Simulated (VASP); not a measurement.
VASP runs on HgO (space group P3_221) share one base input (PBEsol GGA, plane waves, VASP's PBE PAW potentials (set 64)) and change the settings named in each case.

KPOINTS:
```
Automatic
0
G
 8 8 3
0 0 0
```

INCAR:
```
SYSTEM = HgO
PREC = Accurate
ENCUT = 400
EDIFF = 1E-6
NELM = 100
ALGO = Normal
LREAL = .FALSE.
LASPH = .TRUE.
ISMEAR = 0
SIGMA = 0.01
GGA = PS
LMAXMIX = 6
LWAVE = .FALSE.
LCHARG = .FALSE.
ISIF = 2
```

**POSCAR**
```
HgO
1.0
  3.7473100000   0.0000000000   0.0000000000
 -1.8736550000   3.2452660000   0.0000000000
  0.0000000000   0.0000000000   8.8990300000
Hg O
3 3
Direct
  0.7653300000   0.7653300000   0.0000000000
  0.2346700000   0.0000000000   0.6666670000
  0.0000000000   0.2346700000   0.3333330000
  0.4449200000   0.4449200000   0.5000000000
  0.5550800000   0.0000000000   0.1666670000
  0.0000000000   0.5550800000   0.8333330000
```

POTCAR, in this order: Hg O (PBE.64 set). Program: vasp_std.

```csv
change,E(σ→0) (eV/atom),pressure (GPa)
base run,-3.1862,-7.77
"GGA removed, POTCAR Hg O (LDA.64 set)",-3.5829,(withheld)
"GGA_COMPAT = .FALSE., LNONCOLLINEAR = .TRUE., LSORBIT = .TRUE., MAGMOM = 0.0 0.0 0.0 0.0 0.0 0.0 0.0 0.0 0.0 0.0 0.0 0.0 0.0 0.0 0.0 0.0 0.0 0.0, program vasp_ncl",-3.3188,(withheld)
KPOINTS 2×2×1 Γ-centred mesh,-3.1146,-6.40
```

Question: Complete the blanks.

Answer: 
- GGA removed, POTCAR Hg O (LDA.64 set), pressure (GPa): -10.92
- GGA_COMPAT = .FALSE., LNONCOLLINEAR = .TRUE., LSORBIT = .TRUE., MAGMOM = 0.0 0.0 0.0 0.0 0.0 0.0 0.0 0.0 0.0 0.0 0.0 0.0 0.0 0.0 0.0 0.0 0.0 0.0, program vasp_ncl, pressure (GPa): -8.18

Energies of different potentials or functionals have different zeros.  Unless said otherwise, spin-orbit coupling is left out, though it shifts the bands of the heavy elements here. At 400 eV the pressure can carry a Pulay error.

Left out are runs that ran out of time, are held back, or changed the cell or the kind of run, fixed moments of cells without a moment, rows past the twelfth, gaps on odd meshes, pressures of charged cells and columns that move by less than the noise.

The structure comes from a computed database's HgO entry (P3_221); how it stands against other phases isn't given here. The cell was not relaxed at this level.
